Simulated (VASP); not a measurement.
**SrSn2P2: single point with HSE06**

SrSn2P2:

```xyz
5
Lattice="2.0692 3.5097 0.0072 -2.0163 3.4792 -0.0151 0.0296 -2.3393 8.5100" Properties=species:S:1:pos:R:3 pbc="T T T"
Sr    2.0119    1.2388    8.3951
Sn    0.0683    0.0144    5.2999
Sn    0.0600    4.6262    3.2305
P     0.0623    2.2329    1.9087
P     0.0338    2.3453    6.4139
```

The cell was built by a generator and needn't be a form met in nature.

```
Program                            : VASP 6.6.1
Task                               : single point
Functional                         : HSE06
Potentials or basis                : VASP PAW PBE potentials, release 64 (Sr_sv, Sn_d, P)
Cutoff                             : 520 eV
k mesh                             : 3 × 3 × 1
Occupations                        : fermi-dirac, width 0.1 eV
Spin                               : no spin polarisation
Dipole correction                  : no
Exchange at q = 0                  : truncated
Grid for exact exchange (PRECFOCK) : Fast
Screening parameter                : 0.2079 1/A
Further INCAR settings             : ALGO = Normal; EDIFF = 1e-06; NBANDS = 32
```

```yaml
Pressure: 4.2 GPa
Largest_force: 0.772 eV/Å
Band_gap_on_the_k_mesh: 0.59 eV, indirect (least direct gap 0.73 eV)
```

Forces in eV/Å, atoms in the order of the input:
```
Sr   0.167 -0.267  0.340
Sn  -0.322 -0.009 -0.178
Sn   0.102 -0.238 -0.646
P   -0.182  0.749  0.038
P    0.235 -0.237  0.446
```

Stress tensor (GPa, compression positive):
```
 4.38 -0.40  0.40
-0.40  4.44  0.19
 0.40  0.19  3.66
```

Levels at points of the mesh, in eV from the valence-band top:
```
           k point  band 20  band 21  band 22  band 23  band 24  band 25  band 26  band 27  band 28  band 29
(0.00, 0.00, 0.00)    -2.82    -2.68    -2.27    -2.06     0.00     0.73     1.01     1.29     2.83     3.28
```

Run time: 110 s on 1 thread of Intel(R) Xeon(R) 6975P-C (Granite Rapids), with other jobs on the host, peak memory 0.35 GiB.

Caveat: the k mesh is coarse (spacing up to 0.74 Å⁻¹), so the values aren't converged, least of all with exact exchange; the PAW data sets were made with another functional, which shifts forces and pressure a little; spin-orbit coupling is left out, which moves the levels of the heavy elements; an odd mesh through Γ misses points on the zone boundary, where band edges often lie.
